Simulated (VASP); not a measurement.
Computed with rev-vdW-DF2, VASP's PBE PAW potentials (set 64) (plane waves; VASP 6.6.1).

The input files of a VASP run:

**POSCAR**
```
ZrSe2
1.0
  1.8867103147  -3.2678783526   0.0000000000
  1.8867103147   3.2678783526   0.0000000000
  0.0000000000   0.0000000000   6.1339169428
Zr Se
1 2
Cart
  1.8867103147  -3.2678783526   0.0000000000
  1.8867103147   1.0892949628   1.5885370405
  1.8867103147  -1.0892949628   4.5453799023
```

### KPOINTS
```
Automatic
0
G
8 8 4
0 0 0
```

**INCAR**
```
SYSTEM = ZrSe2
PREC = Accurate
ENCUT = 520
EDIFF = 1E-7
NELM = 100
ALGO = Normal
LREAL = .FALSE.
LASPH = .TRUE.
ISMEAR = -5
GGA = MK
PARAM1 = 0.1234568
PARAM2 = 0.7114
ZAB_VDW = -1.8867
LUSE_VDW = .TRUE.
AGGAC = 0.0
LMAXMIX = 4
LWAVE = .FALSE.
LCHARG = .TRUE.
LORBIT = 11
NEDOS = 601
ISIF = 2
LEFG = .TRUE.
```

POTCAR, in this order: Zr_sv Se (PBE.64 set). Program: vasp_std.

Question: What will the output report for the number of irreducible k-points (NKPTS), largest plane-wave count, number of space-group operations, FFT grid (NGX, NGY, NGZ)?

Answer: 
```yaml
number of irreducible k-points (NKPTS): 35
largest_plane_wave_count: 2059
number_of_space_group_operations: 12
FFT grid (NGX, NGY, NGZ): 28 × 28 × 48
```

The compound is ZrSe2 in the 1T layered structure. It was relaxed first.
